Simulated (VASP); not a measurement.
# SrTiSi with PBEsol + D4: from relaxation to properties, part 4 of 5

Wanted: the relaxed cell of SrTiSi and its properties. The cell is invented: it takes the structure of a Materials Project entry for SrSiGe (space group 187 there), with some of its atoms replaced by other elements, volume scaled by an estimate. It may not be a known or stable phase.

VASP 6.6.1, plane waves and PAW; the level of theory is named at each step.

So far. Step 5 (Band structure (PBEsol + D4)): There is no gap at this level. Step 5 (Band structure (PBEsol + D4)): Of the bands kept, 3 cross the Fermi level on this path. The relaxed cell has a = 4.373, c = 4.452 Å (conventional setting).

## 6. Density of states (PBEsol + D4)

Level of this step: PBEsol with D4; plane waves and PAW (Sr_sv, Ti_sv, Si); invented cell (VASP).

Here the states are counted by energy and projected on the atoms. The mesh is finer than in the run before.

File INCAR:

```
SYSTEM = SrTiSi
PREC = Accurate
ENCUT = 400
EDIFF = 1E-06
NELM = 100
ISMEAR = -5
SIGMA = 0.2
LREAL = .FALSE.
ALGO = Normal
GGA = PS
IVDW = 13
NBANDS = 26
LORBIT = 11
LWAVE = .FALSE.
LCHARG = .FALSE.
NEDOS = 2001
```

File POSCAR:

```
SrTiSi
1.0
    4.3727343976     -0.0000000405      0.0000000000
   -2.1863677692      3.7868990370      0.0000000000
    0.0000000000      0.0000000000      4.4524079147
Sr Ti Si
1 1 1
Direct
    0.6666666700      0.3333333300      0.0000000000
    0.0000000000      0.0000000000      0.5000000000
    0.3333333300      0.6666666700      0.5000000000
```

File KPOINTS:

```
Automatic mesh
0
Gamma
10 10 9
0 0 0
```

PAW data sets: Sr_sv, Ti_sv and Si (PBE family, release 64).

Command:

```console
> mpirun -np 1 vasp_std
```

The log of the run:

```text
[... set-up lines as in an earlier step ...]
 entering main loop
       N       E                     dE             d eps       ncg     rms          rms(c)
DAV:   1     0.195941932059E+03    0.19594E+03   -0.10767E+04  3640   0.826E+02
DAV:   2     0.146464157906E+01   -0.19448E+03   -0.18693E+03  3918   0.261E+02
DAV:   3    -0.180257104031E+02   -0.19490E+02   -0.19225E+02  6692   0.670E+01
DAV:   4    -0.188412316385E+02   -0.81552E+00   -0.81316E+00  4484   0.130E+01
DAV:   5    -0.188713072883E+02   -0.30076E-01   -0.30058E-01  5640   0.205E+00    0.260E+01
DAV:   6    -0.178009805978E+02    0.10703E+01   -0.19321E+01  4068   0.260E+01    0.123E+01
DAV:   7    -0.163863636488E+02    0.14146E+01   -0.20896E+01  4254   0.228E+01    0.114E+01
DAV:   8    -0.159371939673E+02    0.44917E+00   -0.22984E+00  4098   0.840E+00    0.218E+00
DAV:   9    -0.159018407798E+02    0.35353E-01   -0.20202E-01  4608   0.223E+00    0.106E+00
DAV:  10    -0.158963595609E+02    0.54812E-02   -0.14959E-02  5382   0.532E-01    0.820E-01
DAV:  11    -0.158974908149E+02   -0.11313E-02   -0.24267E-03  4872   0.255E-01    0.529E-01
DAV:  12    -0.158939759372E+02    0.35149E-02   -0.11165E-02  4378   0.496E-01    0.983E-02
DAV:  13    -0.158942081716E+02   -0.23223E-03   -0.62557E-04  4262   0.137E-01    0.411E-02
DAV:  14    -0.158941033221E+02    0.10485E-03   -0.42430E-05  4684   0.274E-02    0.905E-03
DAV:  15    -0.158940883984E+02    0.14924E-04   -0.67729E-06  3964   0.111E-02    0.965E-03
DAV:  16    -0.158941023984E+02   -0.14000E-04   -0.14051E-06  2476   0.653E-03    0.225E-03
DAV:  17    -0.158941048222E+02   -0.24238E-05   -0.20717E-07  2126   0.248E-03    0.105E-03
DAV:  18    -0.158941067518E+02   -0.19296E-05   -0.46873E-08  2084   0.109E-03    0.634E-04
DAV:  19    -0.158941064259E+02    0.32590E-06   -0.60909E-09  2050   0.515E-04
   1 F= -.16251054E+02 E0= -.16251054E+02  d E =0.000000E+00
 -----------------------------------------------------------------------------
|                                                                             |
|           W    W    AA    RRRRR   N    N  II  N    N   GGGG   !!!           |
|           W    W   A  A   R    R  NN   N  II  NN   N  G    G  !!!           |
|           W    W  A    A  R    R  N N  N  II  N N  N  G       !!!           |
|           W WW W  AAAAAA  RRRRR   N  N N  II  N  N N  G  GGG   !            |
|           WW  WW  A    A  R   R   N   NN  II  N   NN  G    G                |
|           W    W  A    A  R    R  N    N  II  N    N   GGGG   !!!           |
|                                                                             |
|     Tetrahedron method does not include variations of the Fermi             |
|     occupations, so forces and stress will be inaccurate. We suggest        |
|     using a different smearing scheme ISMEAR = 1 or 2 for metals in         |
|     relaxations.                                                            |
|                                                                             |
 -----------------------------------------------------------------------------
```

Run time: 1.7 min. Hardware: 1 MPI rank of Intel Xeon Platinum 8375C at 2.90GHz (Ice Lake), shared host; peak memory 0.24 GiB.

OUTCAR, selected parts (step 6):

```text
   k-points           NKPTS =     70   k-points in BZ     NKDIM =     70   number of bands    NBANDS=     26

   NELECT =      26.0000    total number of electrons

 E-fermi :   4.6796

 k-point     1 :       0.0000    0.0000    0.0000
  band No.  band energies     occupation
    ...
      9      -3.5546      2.00000
     10       2.7344      2.00000
     11       2.7344      2.00000
     12       3.3031      2.00000
     13       4.7068      1.50457
     14       5.1873      0.00000
     15       5.1873      0.00000
     16       6.7337      0.00000
     17       6.9299      0.00000
     18       6.9299      0.00000
    ...

  DFT-D4 for vdW energy calculation

  Edisp (eV):   -0.35695

  Total       0.01096     0.01096     0.05080    -0.00000    -0.00000    -0.00000
  in kB       0.23820     0.23820     1.10394    -0.00000    -0.00000    -0.00000
  external pressure =        0.53 kB  Pullay stress =        0.00 kB

  FREE ENERGIE OF THE ION-ELECTRON SYSTEM (eV)
  ---------------------------------------------------
  free  energy   TOTEN  =       -16.2510543911 eV

  energy  without entropy=      -16.2510543911  energy(sigma->0) =      -16.25105439

[... 7 parts as in an earlier step ...]

[... 10 further parts left out ...]
```

The DOS at the Fermi level is high for the number of transition-metal atoms. It is one value on this mesh and may be a narrow spike; if it stands, a magnetic instability is possible, which a run without spin can't show. With tetrahedra the forces and stress of a metal are not exact derivatives of the energy.

This step gave:

```yaml
scf_cycles: 19
irreducible_k_points: 70
pressure: 0.05268 GPa
dos_at_the_fermi_level: 8.035 states/eV/cell
```

The density of states has structure finer than the step of the table below, so its rows give means over 0.5 eV, whole bins alone (the curve runs from -12.0 to 4.26 eV). Peaks (eV: height): total -1.46: 5.77, 0.00: 8.35, 0.19: 14.6, 1.25: 6.09; Ti d 0.00: 4.52, 0.19: 9.26, 0.85: 2.70, 1.25: 3.45; Si p -2.82: 0.539, -1.46: 0.948, -0.03: 0.174, 1.29: 0.171; Sr d 0.00: 0.319, 0.19: 0.403, 1.73: 0.336, 2.61: 0.508; Si s -6.96: 2.03.

States under -12.0 eV and over 4.3 eV are left out. Density of states against energy, zero at the Fermi level; means over each step; values in states/eV/cell:

```
energy (eV)   total     Ti d     Si p     Sr d     Si s
       -8.5       0        0        0        0        0
       -8.0   0.295  0.00425   3.2e-4   3.1e-4   0.0952
       -7.5    1.11   0.0231  0.00159  0.00322    0.391
       -7.0    2.70   0.0861  0.00226   0.0204     1.05
       -6.5  0.0171   6.3e-4   4.0e-6   1.9e-4  0.00699
       -6.0       0        0        0        0        0
       -5.5       0        0        0        0        0
       -5.0       0        0        0        0        0
       -4.5       0        0        0        0        0
       -4.0       0        0        0        0        0
       -3.5   0.515   0.0270   0.0657  0.00886  0.00428
       -3.0    2.40    0.188    0.324   0.0466   0.0285
       -2.5    1.51    0.222    0.205   0.0246   0.0202
       -2.0    2.68    0.553    0.391   0.0618  0.00568
       -1.5    4.09    0.866    0.653    0.128  0.00562
       -1.0    1.14    0.292    0.143   0.0438  0.00203
       -0.5    2.01    0.794   0.0591    0.100  0.00201
        0.0    6.23     3.60   0.0823    0.185  0.00217
        0.5    2.95     1.69   0.0305   0.0955  0.00275
        1.0    3.74     2.22   0.0686    0.143  0.00533
        1.5    3.71     1.81    0.121    0.222  0.00824
        2.0    2.38    0.904   0.0796    0.265  0.00795
        2.5    2.06    0.500   0.0529    0.349   0.0131
        3.0   0.990    0.178   0.0282    0.187   0.0115
        3.5   0.176   0.0301  0.00904   0.0319  0.00383
        4.0    1.38    0.335   0.0693    0.269   0.0433
```

The finer mesh and the other smearing move the Fermi level by -0.00 eV from the 7×7×6 run, a small shift, which tests the Fermi level alone. Of the states within 0.3 eV of the Fermi level, the largest shares in the PAW spheres are Ti d 58 %. The rest lies in smaller channels or between the spheres.

## 7. Optical spectrum (PBEsol + D4)

LOPTICS sums transitions from filled to empty bands. NBANDS is raised for it.

File INCAR:

```
SYSTEM = SrTiSi
PREC = Accurate
ENCUT = 400
EDIFF = 1E-06
NELM = 100
ISMEAR = 1
SIGMA = 0.2
LREAL = .FALSE.
ALGO = Normal
GGA = PS
IVDW = 13
NBANDS = 37
LORBIT = 11
LWAVE = .FALSE.
LCHARG = .FALSE.
LOPTICS = .TRUE.
NEDOS = 1500
CSHIFT = 0.1
```

POSCAR is that of step 6.

KPOINTS is that of step 6.

Command:

```console
> mpirun -np 1 vasp_std
```

The log of the run:

```text
[... set-up lines as in an earlier step ...]
 entering main loop
       N       E                     dE             d eps       ncg     rms          rms(c)
DAV:   1     0.203233803204E+03    0.20323E+03   -0.95902E+03  5196   0.580E+02
DAV:   2     0.205634226661E+01   -0.20118E+03   -0.18953E+03  5419   0.198E+02
DAV:   3    -0.181372748674E+02   -0.20194E+02   -0.19668E+02  8348   0.530E+01
DAV:   4    -0.188557776410E+02   -0.71850E+00   -0.71549E+00  6633   0.942E+00
DAV:   5    -0.188699558596E+02   -0.14178E-01   -0.14176E-01  6615   0.119E+00    0.260E+01
DAV:   6    -0.178522028268E+02    0.10178E+01   -0.13255E+01  5906   0.182E+01    0.124E+01
DAV:   7    -0.164031112126E+02    0.14491E+01   -0.17952E+01  5960   0.156E+01    0.125E+01
DAV:   8    -0.160028645456E+02    0.40025E+00   -0.24612E+00  6157   0.649E+00    0.306E+00
DAV:   9    -0.158938399246E+02    0.10902E+00   -0.47136E-01  6316   0.277E+00    0.565E-01
DAV:  10    -0.158948505035E+02   -0.10106E-02   -0.11326E-02  6707   0.397E-01    0.473E-01
DAV:  11    -0.158953774100E+02   -0.52691E-03   -0.59126E-03  6754   0.306E-01    0.354E-01
DAV:  12    -0.158946557983E+02    0.72161E-03   -0.20669E-03  5867   0.174E-01    0.737E-02
DAV:  13    -0.158946489290E+02    0.68693E-05   -0.52936E-05  7031   0.275E-02    0.261E-02
DAV:  14    -0.158946497168E+02   -0.78780E-06   -0.21299E-06  5281   0.670E-03
   1 F= -.16251598E+02 E0= -.16251092E+02  d E =-.151659E-02
 optical routines
 imaginary and real dielectric function
 recalculating local potential from charge density
 direction            1
 direction            2
 direction            3
```

Run time: 2 min. Hardware: 1 MPI rank; peak memory 0.37 GiB.

Parts of OUTCAR (step 7):

```text
   k-points           NKPTS =     70   k-points in BZ     NKDIM =     70   number of bands    NBANDS=     37

   NELECT =      26.0000    total number of electrons

 E-fermi :   4.6839

 k-point     1 :       0.0000    0.0000    0.0000
  band No.  band energies     occupation
    ...
      9      -3.5448      2.00000
     10       2.7511      2.00000
     11       2.7511      2.00000
     12       3.2982      2.00000
     13       4.7087      0.79149
     14       5.1962     -0.00175
     15       5.1962     -0.00175
     16       6.7390     -0.00000
     17       6.9339     -0.00000
     18       6.9339     -0.00000
    ...

  DFT-D4 for vdW energy calculation

  Edisp (eV):   -0.35695

  Total       0.03146     0.03146     0.03122    -0.00000     0.00000    -0.00000
  in kB       0.68373     0.68373     0.67842    -0.00000     0.00000    -0.00000
  external pressure =        0.68 kB  Pullay stress =        0.00 kB

 POSITION                                       TOTAL-FORCE (eV/Angst)
 -----------------------------------------------------------------------------------
      2.18637      1.26230      0.00000         0.000000     -0.000000      0.000000
      0.00000      0.00000      2.22620        -0.000000      0.000000      0.000000
     -0.00000      2.52460      2.22620        -0.000000      0.000000      0.000000
 -----------------------------------------------------------------------------------
    total drift:                               -0.000014      0.000009      0.000000

  FREE ENERGIE OF THE ION-ELECTRON SYSTEM (eV)
  ---------------------------------------------------
  free  energy   TOTEN  =       -16.2515976820 eV

  energy  without entropy=      -16.2500810919  energy(sigma->0) =      -16.25109215

 plasma frequency squared (from intraband transitions) (eV^2)
  --------------------------------------------------------------------------------------
       3.834      -0.000      -0.000
      -0.000       3.834      -0.000
       0.000      -0.000       3.792

[... 7 parts as in an earlier step ...]

[... 9 further parts left out ...]
```

These are independent-particle spectra without excitons or local fields, and fine structure depends on the mesh and on CSHIFT. The intraband (Drude) part is not in this spectrum.

This step gave:

```yaml
scf_cycles: 14
bands: 37
energy_at_zero_smearing: -16.25 eV
fermi_energy: 4.684 eV
pressure: 0.06820 GPa
```

The imaginary dielectric function has structure finer than the step of the table below, so its rows give means over 1 eV, whole bins alone (the curve runs from 0 to 25.0 eV). Peaks (eV: height): xx 0.3: 46.4, 1.5: 26.3; zz 0.2: 78.3.

Imaginary dielectric function against photon energy; means over each step:

```
photon energy (eV)     xx     zz
                 1   24.5   18.0
                 2   20.5   9.26
                 3   10.8   6.36
                 4   5.60   6.90
                 5   3.67   4.16
                 6   5.27   4.26
                 7   4.87   5.01
                 8   2.55   3.46
                 9   1.46   2.60
                10  0.937   1.23
                11  0.602  0.792
                12  0.505  0.488
                13  0.334  0.498
                14  0.242  0.407
                15  0.212  0.248
                16  0.152  0.224
                17  0.410  0.463
                18  0.447  0.579
                19  0.734  0.581
                20  0.438  0.444
                21  0.616  0.652
                22   1.51   1.34
                23   1.29   1.21
                24  0.703  0.827
```

Table of real dielectric function by photon energy:

```
photon energy (eV)       xx      zz
                 0     88.5     125
                 1     14.8    5.12
                 2    -1.34   0.535
                 3    -2.66    3.86
                 4    -2.06    1.18
                 5   -0.581   0.417
                 6     1.17    1.98
                 7    -2.51  -0.305
                 8    -2.04   -1.16
                 9    -1.61   -1.55
                10   -0.960   -1.29
                11   -0.485  -0.589
                12  -0.0912  -0.167
                13   0.0571   0.207
                14    0.360   0.242
                15    0.510   0.485
                16    0.787   0.774
                17     1.15    1.20
                18     1.10   0.951
                19    0.966   0.858
                20    0.662   0.688
                21     1.61    1.57
                22     1.10    1.11
                23    0.116   0.116
                24    0.246   0.369
```

(Continued in part 5 of 5.)

[Lines on the potential files, build, host, timing and source positions are cut from VASP's logs without a mark.]

[Logs are printed without paths, hosts, clocks, repeated set-up lines and the standing remarks that a program may print on its own settings, such as how far it seeks lower states.]

[Hosts, paths, dates, database ids (printed as entryN), source tags and the programs' standing remarks are cut or masked in the printed files.]

[A measured line is paired with the nearest computed mode of its activity, which favours agreement.]

[In band tables of VASP the shares of atoms and orbitals are scaled to a sum of 1 inside the atoms' spheres.]
